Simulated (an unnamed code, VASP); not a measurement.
# Ti (dimer Ti chain) in two plane-wave programs

Wanted: the spread between two codes on one cell, functional and k mesh. The structure shown is the start of the unnamed-code relaxation below; VASP solves that cell, so the two are compared at the walk's first step. Other levels of theory on this material are compared in a session of their own.

Main program and level: unnamed code; plane waves, with VASP 6.6.1 beside it; LDA.

### Step 1. Set-up

The cell holds 2 atoms: 2 Ti. Its edges and angles: a = 7.500 Å, b = 7.500 Å, c = 6.080 Å, α = 90.0°, β = 90.0°, γ = 90.0°. Vacuum lies along a and b. The structure's axis is c.

### Step 2. The unnamed code: relaxation, LDA

The unnamed code runs on its default PAW (the set named soft_2) files.

The two programs are compared at the cell with which this relaxation starts, whose forces are those of its first step.

File input.yaml:

```yaml
crystal:
  lattice:
    - [7.5, 0.0, 0.0]
    - [0.0, 7.5, 0.0]
    - [0.0, 0.0, 6.08]
  atoms:
    - { symbol: Ti, position: [0.5, 0.5, 0.0], spin: 2.0 }
    - { symbol: Ti, position: [0.5, 0.5, 0.45], spin: 2.0 }
magnetization:
  spin_polarized: true
kpoints:
  mp_grid: { grid: [1, 1, 14] }
scf:
  occupations: { method: fermi_dirac, width: 0.05 }
hamiltonian:
  xc: lda
relax:
  cell: { fix: [a, b, alpha, beta, gamma] }
  max_steps: 60
```

Run with:

```
dft run input.yaml --threads 4 --pin off --max-ram 8192MiB --backend cpu --events-out ev --progress --plain --runs-dir out
```

Numbers of over 12 decimals in the logs are rounded to 6 here.

The log of the run:

```text
Engine: dft, x86_64-unknown-linux-gnu
Pseudopotentials: kind: paw
Pseudopotential: Ti, paw, valence charge 12, recommended cutoff 420 eV (normal), Ti.paw
Functional definition: SPW92
  exchange = slater_x
  correlation = pw_c
Crystal: 2 atoms, lattice volume = 342.000 Å³
Basis set: ecut = 420 eV, 6669 PW (Γ)
Bands: 18, of which v1, the nominal top of the filled ones, is band 12 counted from 1 (11 counted from 0)
Symmetry: 16 space group operations
Space group: P4/mmm (ITA 123), of the structure as read, at distance tolerance 7.0e-5 Å
Magnetic group: BNS 123.339 (UNI 999), of the structure as read, at distance tolerance 7.0e-5 Å
k-points: 8 of 14
Non-local potential: Ti, projectors of the file, l = 0: 3, l = 1: 2, l = 2: 3, l = 3: 1
PAW form: soft (Blöchl's): semilocal exchange-correlation on the pseudo side does not see the compensation charge
PAW frozen core: Ti, regenerated for the run's functional, and the local potential with it (the file was generated under x = pbe(κ = 0.804, μ = 0.219515), c = pbe(β = 0.066725))
PAW one-centre angular grid: Ti, 590 points (default); XC on 64 Gauss nodes
Initial density: superposition of atomic densities (neutral atoms: chi_scale 0, normalization atom)
Starting moments: Σ|m| = 4 μB on 2 of 2 sites
Initial wavefunctions: pseudopotential atomic-orbital guess
Functional: x = slater, c = lda
SCF iter   1: F=—  HF=-4891.243813 eV  |F-HF|=—  |Δ(HF+E_count)|=         —  Δρ=1.07e-2 (↑1.07e-2 ↓6.89e-3)  dr2=2.33e0  dr2_m=4.25e-2  M=4.806 μB ∫|m|=4.806 μB  β_m=0.30  ethr=3.10e-3  ⟨swp⟩=6.4  Hψ=3045  notcnv=0
Mixer restart at iter 1: flushing history
automatic band count: the SCF goes on with 22 bands, as 18 were too few: the levels above may hold too much charge
preconditioner: auto → LDOS  [metal: Δε(μ)=0.089 eV  Ē_g=2.125 eV  σ=0.050 eV  W_gap=0.41  n_scr=30 (ndim 8)  ℏωp=5.7 eV  f_vac=0.557  D(μ)=8.53/eV (n_scr^D=48)]
spin=Collinear: LDOS preconditioning applied to the charge; magnetization (m = ρ↑ − ρ↓) channel mixes plain (no charge-response kernel on spin).
SCF iter   2: F=—  HF=-4891.308437 eV  |F-HF|=—  |Δ(HF+E_count)|=   6.46e-2  Δρ=7.89e-3 (↑7.89e-3 ↓3.92e-3)  dr2=9.17e-1  dr2_m=4.26e-2  M=5.083 μB ∫|m|=5.083 μB  β_m=0.55  ethr=3.10e-3  ⟨swp⟩=2.4  Hψ=657  notcnv=0  defer=11
SCF iter   3: F=—  HF=-4891.632498 eV  |F-HF|=—  |Δ(HF+E_count)|=   3.24e-1  Δρ=2.11e-3 (↑2.11e-3 ↓1.59e-3)  dr2=2.68e-2  dr2_m=6.48e-3  M=5.529 μB ∫|m|=5.529 μB  β_m=0.67  ethr=3.10e-3  ⟨swp⟩=2.3  Hψ=570  notcnv=0  defer=11
SCF iter   4: F=—  HF=-4891.701136 eV  |F-HF|=—  |Δ(HF+E_count)|=         —  Δρ=7.30e-4 (↑7.30e-4 ↓4.27e-4)  dr2=1.79e-3  dr2_m=5.20e-4  M=5.592 μB ∫|m|=5.592 μB  β_m=0.67  ethr=1.12e-4  ⟨swp⟩=3.1  Hψ=661  notcnv=0  defer=12
Mixer restart at iter 4: flushing history
SCF iter   5: F=—  HF=-4891.702906 eV  |F-HF|=—  |Δ(HF+E_count)|=   1.77e-3  Δρ=2.39e-4 (↑2.39e-4 ↓2.02e-4)  dr2=1.31e-4  dr2_m=1.12e-4  M=5.610 μB ∫|m|=5.610 μB  β_m=0.75  ethr=7.45e-6  ⟨swp⟩=2.4  Hψ=653  notcnv=0  defer=12
SCF iter   6: F=—  HF=-4891.703533 eV  |F-HF|=—  |Δ(HF+E_count)|=   6.26e-4  Δρ=9.24e-5 (↑9.24e-5 ↓8.93e-5)  dr2=3.29e-5  dr2_m=1.77e-5  M=5.620 μB ∫|m|=5.620 μB  β_m=0.85  ethr=5.47e-7  ⟨swp⟩=2.5  Hψ=554  notcnv=0  defer=12
SCF iter   7: F=—  HF=-4891.703619 eV  |F-HF|=—  |Δ(HF+E_count)|=   8.62e-5  Δρ=3.20e-5 (↑3.20e-5 ↓2.05e-5)  dr2=6.81e-6  dr2_m=1.28e-6  M=5.626 μB ∫|m|=5.626 μB  β_m=0.79  ethr=1.37e-7  ⟨swp⟩=2.2  Hψ=559  notcnv=0  defer=12
SCF iter   8: F=—  HF=-4891.703619 eV  |F-HF|=—  |Δ(HF+E_count)|=   5.98e-7  Δρ=1.35e-5 (↑1.35e-5 ↓6.96e-6)  dr2=6.77e-7  dr2_m=2.08e-7  M=5.627 μB ∫|m|=5.627 μB  β_m=0.81  ethr=2.84e-8  ⟨swp⟩=2.6  Hψ=523  notcnv=0  defer=12
SCF iter   9: F=—  HF=-4891.703620 eV  |F-HF|=—  |Δ(HF+E_count)|=   2.49e-7  Δρ=4.15e-6 (↑4.15e-6 ↓3.14e-6)  dr2=2.16e-8  dr2_m=3.61e-8  M=5.627 μB ∫|m|=5.627 μB  β_m=0.90  ethr=2.82e-9  ⟨swp⟩=2.4  Hψ=523  notcnv=0  defer=12
SCF iter  10: F=-4891.703620 eV  HF=-4891.703620 eV  |F-HF|=4.70e-9  |Δ(HF+E_count)|=   7.75e-8  Δρ=2.27e-6 (↑2.27e-6 ↓9.02e-7)  dr2=9.02e-9  dr2_m=5.81e-9  M=5.627 μB ∫|m|=5.627 μB  ethr=8.99e-11  ⟨swp⟩=1.9  Hψ=1008  notcnv=0
SCF 1 converged in 10 iterations: F = -4891.703620 eV  dr2 = 9.02e-9
  greatest PAW one-centre occupation: 0.999 electrons in one spin orbital (limit 2), on the Ti atom at site 1 (counted from 0), in its partial waves of l = 0
relax step   1: F+E_penalty+E_count = -4891.70361963 eV  Δ(F+E_penalty+E_count) = +0.000e0 eV  max|allowed force component| = 1.013e0 eV/Å  Δτ_max = 0.0000 Å  P = -1.144 GPa  Ω = 342.000 Å³  fix = [a, b, alpha, beta, gamma]  reactions: a -0.336, b -0.336 GPa  (10 SCF iters, dr2 threshold 1.00e-7 eV, accepted)
[...]
relax step   8: F+E_penalty+E_count = -4893.57497925 eV  Δ(F+E_penalty+E_count) = -5.538e-4 eV  max|allowed force component| = 7.908e-3 eV/Å  Δτ_max = 0.0034 Å  P = -0.276 GPa  Ω = 264.689 Å³  energy of the carried Pulay correction = +9.322e-4 eV  fix = [a, b, alpha, beta, gamma]  reactions: a -0.412, b -0.412 GPa  (10 SCF iters, dr2 threshold 2.00e-7 eV, accepted)
[...]
relax step   9: F+E_penalty+E_count = -4893.57373578 eV  Δ(F+E_penalty+E_count) = +1.243e-3 eV  max|allowed force component| = 8.984e-3 eV/Å  Δτ_max = 0.0000 Å  P = -0.276 GPa  Ω = 264.689 Å³  fix = [a, b, alpha, beta, gamma]  reactions: a -0.411, b -0.411 GPa  stress off target by 4.29e-3 GPa on what of the cell is left free  SCF on the basis re-selected at this cell (its energy is not comparable with the rows above)  (9 SCF iters)
basis re-selected at this cell: Δ(F+E_penalty+E_count) = +1.243e-3 eV, ΔP = +0.000 GPa vs the last step (what re-selecting the basis moved, of the pressure what is left beyond the Pulay correction that the steps carried, after the strain that the cell walked since its last selection, with what the two solves' SCF thresholds leave and, on support functions, any second-order correction that the steps lacked; it is no measure of the basis error at this ecutwfc). The dense FFT grid was sized anew with the basis: this SCF ran on 54×54×32 points, the steps before it on 54×54×45, so part of this shift can come from that change (see relax.cell in the input reference). [rest of the remark cut]
SCF converged after 9 iterations
Magnetization: 0.5670 μB (12.2835 up, 11.7165 down)
Absolute magnetization: 0.5673 μB (∫|ρ↑−ρ↓|, with the PAW one-centre terms)
Spin contamination: 0.0006 ħ² per cell (⟨S²⟩ above its minimum at these occupations)
Per-site moments (μB) at R_I (Å): [(0.103228, 0.764829), (0.103228, 0.764829)]
Free energy (F): -4893.573736 eV
Harris-Foulkes:  -4893.573736 eV  (|F-HF|=1.82e-12)
Internal energy: -4893.522289 eV  (E = F + TS)
E sigma→0 (E₀):  -4893.548013 eV
Entropy (-TS):   -0.051446 eV (-25.723 meV/atom)
Fermi energy:    -1.476502 eV
--- Per-component energies (eV) ---
  E_band       = -651.398820
  E_kinetic    = 553.047581
  E_local      = -5162.150065  (includes V_loc(G=0)·N_el)
  E_nonlocal   = 35.717407
  E_hartree    = 2256.906855
  E_xc         = -187.912275
  E_vxc        = -236.307005  (∫ρ·V_xc dr)
  E_paw        = -2005.920586  (= ΣΔE_a)
  E_vpaw       = -355.520739  (= ΣTr[D̂ρ^β])
  E_aug_tail   = 0.000201  (compensation charges beyond the density's cutoff)
  E_ewald      = -383.863307
  E_core_change = 0.651901  (= ΣΔE_core)
  E_smearing   = -0.051446  (= −TS)
  E_closure    = -0.000000  (closes the sum)
  Σ components = -4893.573736   (vs F -4893.573736, Δ=0.00e0)
--- Forces (eV/Å), atoms counted from 1 ---
  atom   1  Ti     0.00000000     0.00000000    -0.00898354
  atom   2  Ti     0.00000000     0.00000000     0.00898354
  max |Σ_I F_I| component: 1.73e-18 eV/Å
--- Stress (GPa, compression-positive) ---
       -0.411418       0.000000       0.000000
        0.000000      -0.411418       0.000000
        0.000000       0.000000      -0.004292
  P = ⅓ Tr σ = -0.2757 GPa (-2.757 kbar)
--- Relaxed structure (8 steps of the walk, 8 accepted, 1 SCFs on fresh bases) ---
  F+E_penalty+E_count = -4893.57373578 eV   max|allowed force component| = 8.984e-3 eV/Å   (the final SCF, on the basis selected at the relaxed cell)
  cell:  # Å, volume = 264.6887 Å³
    - [7.5, 0.0, 0.0]
    - [0.0, 7.5, 0.0]
    - [0.0, 0.0, 4.705576]
  atoms:
    - { symbol: Ti, position: [0.5, 0.5, 0.027986] }
    - { symbol: Ti, position: [0.5, 0.5, 0.422014] }
```

The job ended after 44 s (4 threads of AMD EPYC 9R14 (Zen 4), shared host).

### Step 3. VASP: single point, LDA, start cell

The same cell, functional (in two slightly different forms), mesh and smearing now go to VASP, with its own data sets.

Lines of VASP's logs that name or quote its potential files are left out.

File INCAR:

```
SYSTEM = Ti
PREC = Accurate
ENCUT = 400
EDIFF = 1E-06
NELM = 200
ISMEAR = -1
SIGMA = 0.05
LREAL = .FALSE.
ALGO = Normal
GGA = CA
NBANDS = 20
ISPIN = 2
MAGMOM = 0.1 0.1
LASPH = .TRUE.
LMAXMIX = 4
LORBIT = 11
LWAVE = .FALSE.
LCHARG = .FALSE.
ISIF = 2
GGA_COMPAT = .FALSE.
KPAR = 2
```

File POSCAR:

```
Ti
1.0
    7.5000000000      0.0000000000      0.0000000000
    0.0000000000      7.5000000000      0.0000000000
    0.0000000000      0.0000000000      6.0800000000
Ti
2
Direct
    0.5000000000      0.5000000000      0.0000000000
    0.5000000000      0.5000000000      0.4500000000
```

File KPOINTS:

```
Automatic mesh
0
Gamma
1 1 14
0 0 0
```

The projector-augmented-wave data sets are Ti_sv (LDA family, release 64).

Run with:

```
mpirun -np 2 vasp_std
```

The log of the run:

```text
[banner, memory and clock lines left out]
running    2 mpi-ranks, on    1 nodes
 distrk:  each k-point on    1 cores,    2 groups
 distr:  one band on    1 cores,    1 groups

 POSCAR found type information on POSCAR Ti
 POSCAR found :  1 types and       2 ions
 LDA part: xc-table for (Slater(with rela. corr.)+CA(PZ))
 , standard interpolation
 POSCAR, INCAR and KPOINTS ok, starting setup
 FFT: planning ... GRIDC
 FFT: planning ... GRID_SOFT
 FFT: planning ... GRID
 WAVECAR not read
 entering main loop
       N       E                     dE             d eps       ncg     rms          rms(c)
DAV:   1     0.149369583058E+03    0.14937E+03   -0.10872E+04   864   0.743E+02
DAV:   2     0.175880186190E+02   -0.13178E+03   -0.12965E+03   808   0.252E+02
DAV:   3    -0.655743853161E+01   -0.24145E+02   -0.23572E+02  1264   0.734E+01
DAV:   4    -0.891469884147E+01   -0.23573E+01   -0.23366E+01   888   0.224E+01
DAV:   5    -0.909383617905E+01   -0.17914E+00   -0.17863E+00  1004   0.490E+00    0.727E+00
DAV:   6    -0.731708562124E+01    0.17768E+01   -0.73889E+00   908   0.190E+01    0.369E+00
DAV:   7    -0.717381970149E+01    0.14327E+00   -0.11233E+00  1020   0.606E+00    0.255E+00
DAV:   8    -0.721953129308E+01   -0.45712E-01   -0.71066E-02   796   0.166E+00    0.338E+00
DAV:   9    -0.719486406150E+01    0.24667E-01   -0.60192E-03   840   0.454E-01    0.292E+00
DAV:  10    -0.732962810710E+01   -0.13476E+00   -0.13187E+00   804   0.315E+00    0.522E+00
DAV:  11    -0.717355107829E+01    0.15608E+00   -0.23996E-01   688   0.206E+00    0.199E+00
DAV:  12    -0.716480668173E+01    0.87444E-02   -0.20264E-02   976   0.844E-01    0.129E+00
DAV:  13    -0.715700209041E+01    0.78046E-02   -0.72678E-03   836   0.660E-01    0.718E-01
DAV:  14    -0.715703810969E+01   -0.36019E-04   -0.11470E-03   824   0.188E-01    0.569E-01
DAV:  15    -0.715671792264E+01    0.32019E-03   -0.13781E-03   920   0.234E-01    0.284E-01
DAV:  16    -0.715648603382E+01    0.23189E-03   -0.14838E-03   856   0.223E-01    0.558E-02
DAV:  17    -0.715647773317E+01    0.83007E-05   -0.36813E-04   756   0.161E-01    0.542E-02
DAV:  18    -0.715661480053E+01   -0.13707E-03   -0.51250E-05   888   0.430E-02    0.425E-02
DAV:  19    -0.715662792042E+01   -0.13120E-04   -0.11042E-04   820   0.902E-02    0.281E-02
DAV:  20    -0.715664879545E+01   -0.20875E-04   -0.85816E-06   744   0.170E-02    0.280E-02
DAV:  21    -0.715666438533E+01   -0.15590E-04   -0.11745E-05   740   0.282E-02    0.137E-02
DAV:  22    -0.715666640216E+01   -0.20168E-05   -0.35442E-06   676   0.976E-03    0.683E-03
DAV:  23    -0.715666669520E+01   -0.29304E-06   -0.12847E-06   576   0.519E-03
   1 F= -.71566667E+01 E0= -.70796018E+01  d E =-.154130E+00  mag=    -0.1094
```

Parts of OUTCAR (step 3):

```text
ion  position               nearest neighbor table
   1  0.500  0.500  0.000-   2 2.74
   2  0.500  0.500  0.450-   1 2.74

  LATTYP: Found a simple tetragonal cell.
 ALAT       =     7.5000000000
 C/A-ratio  =     0.8106666667

 Subroutine GETGRP returns: Found 16 space group operations
 (whereof  8 operations were pure point group operations)

The static configuration has the point symmetry C_4v.
 The point group associated with its full space group is D_4h.

 Found      8 irreducible k-points:

   k-points           NKPTS =      8   k-points in BZ     NKDIM =      8   number of bands    NBANDS=     20

   dimension x,y,z NGX =    50 NGY =   50 NGZ =   40
   dimension x,y,z NGXF=   100 NGYF=  100 NGZF=   80

   ENCUT  =  400.0 eV  29.40 Ry    5.42 a.u.  12.23 12.23  9.91*2*pi/ulx,y,z

   NELECT =      24.0000    total number of electrons

 k-points in reciprocal lattice and weights: Automatic mesh
   0.00000000  0.00000000  0.00000000       0.071
   0.00000000  0.00000000  0.07142857       0.143
   0.00000000  0.00000000  0.14285714       0.143
   0.00000000  0.00000000  0.21428571       0.143
   0.00000000  0.00000000  0.28571429       0.143
   0.00000000  0.00000000  0.35714286       0.143
   0.00000000  0.00000000  0.42857143       0.143
   0.00000000  0.00000000  0.50000000       0.071

 average (electrostatic) potential at core
       1 -83.7459       2 -83.7459

 E-fermi :  -2.3213

 spin component 1
 k-point     1 :       0.0000    0.0000    0.0000
  band No.  band energies     occupation
    ...
      9      -4.5129      1.00000
     10      -2.5760      0.99391
     11      -2.5760      0.99391
     12      -2.4703      0.95164
     13      -2.4112      0.85789
     14      -2.1790      0.05490
     15      -1.9240      0.00035
     16      -1.7101      0.00000
     17      -1.3030      0.00000
     18      -0.6925      0.00000
    ...

 k-point     2 :       0.0000    0.0000    0.0714
  band No.  band energies     occupation
    ...
      9      -4.4842      1.00000
     10      -2.5649      0.99240
     11      -2.5649      0.99240
     12      -2.4568      0.93765
     13      -2.4063      0.84544
     14      -2.1744      0.05036
     15      -1.9290      0.00039
     16      -1.7150      0.00001
     17      -1.3465      0.00000
     18      -0.8716      0.00000
    ...

 k-point     3 :       0.0000    0.0000    0.1429
  band No.  band energies     occupation
    ...
      9      -4.3997      1.00000
     10      -2.5321      0.98545
     11      -2.5321      0.98545
     12      -2.4178      0.87319
     13      -2.3920      0.80443
     14      -2.1612      0.03913
     15      -1.9440      0.00053
     16      -1.7295      0.00001
     17      -1.4857      0.00000
     18      -1.0532      0.00000
    ...

 k-point     4 :       0.0000    0.0000    0.2143
  band No.  band energies     occupation
    ...
      9      -4.2603      1.00000
     10      -2.4793      0.95931
     11      -2.4793      0.95931
     12      -2.3695      0.72386
     13      -2.3567      0.67001
     14      -2.1404      0.02614
     15      -1.9674      0.00084
     16      -1.7519      0.00001
     17      -1.7319      0.00001
     18      -1.2278      0.00000
    ...

 k-point     5 :       0.0000    0.0000    0.2857
  band No.  band energies     occupation
    ...
      8     -35.1269      1.00000
      9      -4.0684      1.00000
     10      -2.4103      0.85578
     11      -2.4103      0.85578
     12      -2.3409      0.59700
     13      -2.2931      0.36284
     14      -2.1141      0.01561
     15      -2.0494      0.00433
     16      -1.9969      0.00152
     17      -1.7802      0.00002
    ...

 k-point     6 :       0.0000    0.0000    0.3571
  band No.  band energies     occupation
    ...
      8     -35.1367      1.00000
      9      -3.8271      1.00000
     10      -2.4819      0.96126
     11      -2.3326      0.55622
     12      -2.3326      0.55622
     13      -2.3102      0.44468
     14      -2.1425      0.02724
     15      -2.0858      0.00892
     16      -2.0287      0.00286
     17      -1.8101      0.00004
    ...

  Total       -0.9053313     -0.9053313    -10.5530233      0.0000000      0.0000000      0.0000000
  in kB       -4.2412320     -4.2412320    -49.4380545      0.0000000      0.0000000      0.0000000
  external PRESSURE =     -19.3068395 kB  Pullay stress =       0.0000000 kB

  energy-cutoff  :      400.00
  volume of cell :      342.00
      direct lattice vectors                 reciprocal lattice vectors
     7.500000000  0.000000000  0.000000000     0.133333333  0.000000000  0.000000000
     0.000000000  7.500000000  0.000000000     0.000000000  0.133333333  0.000000000
     0.000000000  0.000000000  6.080000000     0.000000000  0.000000000  0.164473684

 POSITION                                       TOTAL-FORCE (eV/Angst)
 -----------------------------------------------------------------------------------
      3.75000      3.75000      0.00000         0.000000      0.000000      1.476236
      3.75000      3.75000      2.73600         0.000000     -0.000000     -1.476236
 -----------------------------------------------------------------------------------
    total drift:                                0.000000     -0.000000     -0.000000

  FREE ENERGIE OF THE ION-ELECTRON SYSTEM (eV)
  ---------------------------------------------------
  free  energy   TOTEN  =        -7.1566666952 eV

  energy  without entropy=       -7.0025368919  energy(sigma->0) =       -7.07960179

 total charge
# of ion       s       p       d       tot
------------------------------------------
    1        2.228   5.946   1.928  10.102
    2        2.228   5.946   1.928  10.102
--------------------------------------------------
tot          4.456  11.892   3.856  20.204

 magnetization (x)
# of ion       s       p       d       tot
------------------------------------------
    1       -0.001  -0.003  -0.032  -0.035
    2       -0.001  -0.003  -0.032  -0.035
--------------------------------------------------
tot         -0.001  -0.005  -0.065  -0.071

[... 6 further parts left out ...]
```

### Step 4. Differences

Known differences besides the potentials themselves: VASP starts from the moments at which the unnamed code ended; the two LDA forms differ slightly; the cutoff is 420 eV in the unnamed code and 400 eV in VASP; VASP's log shows a relativistic correction to its local exchange, the unnamed code's none. Total energies have different zeros and are not compared.

Forces (eV/Å; atoms numbered as in POSCAR):

| atom | unnamed code x, y, z | VASP x, y, z |
| --- | --- | --- |
| Ti1 | 0.000, 0.000, 1.013 | 0.000, 0.000, 1.476 |
| Ti2 | 0.000, 0.000, -1.013 | 0.000, 0.000, -1.476 |

The forces differ by 268 meV/Å r.m.s., which is 31.4 % of the r.m.s. force of 0.852 eV/Å (both taken over all components). At the cell compared the moments add up to 5.63 μB in the unnamed code and 0.07 μB in VASP, so unlike magnetic states are compared.

### Step 5. Results

| Quantity | Value |
| --- | --- |
| r.m.s. force difference (single point, LDA, start cell) | 31 % of the r.m.s. force |

What this shows: The r.m.s. force difference is 31 % of the r.m.s. force (single point, LDA, start cell), beyond the 3 % picked in this series as the mark of a large difference. The single point, LDA, start cell pair compares unlike magnetic states, so its differences don't measure the programs. What causes the difference of the single point, LDA, start cell pair stays open here. 4 further pairs of this series are not shown here. Such differences can come from data sets, numerical settings and the points named under the comparisons, not from the functional's error against experiment.

[Lines on the potential files, build, host, timing and source positions are cut from VASP's logs without a mark.]

[Logs are printed without paths, hosts, clocks, repeated set-up lines and the standing remarks that a program may print on its own settings, such as how far it seeks lower states.]

[Hosts, paths, dates, database ids (printed as entryN), source tags and the programs' standing remarks are cut or masked in the printed files.]

[VASP runs that did not converge can be left out without a line of their own.]
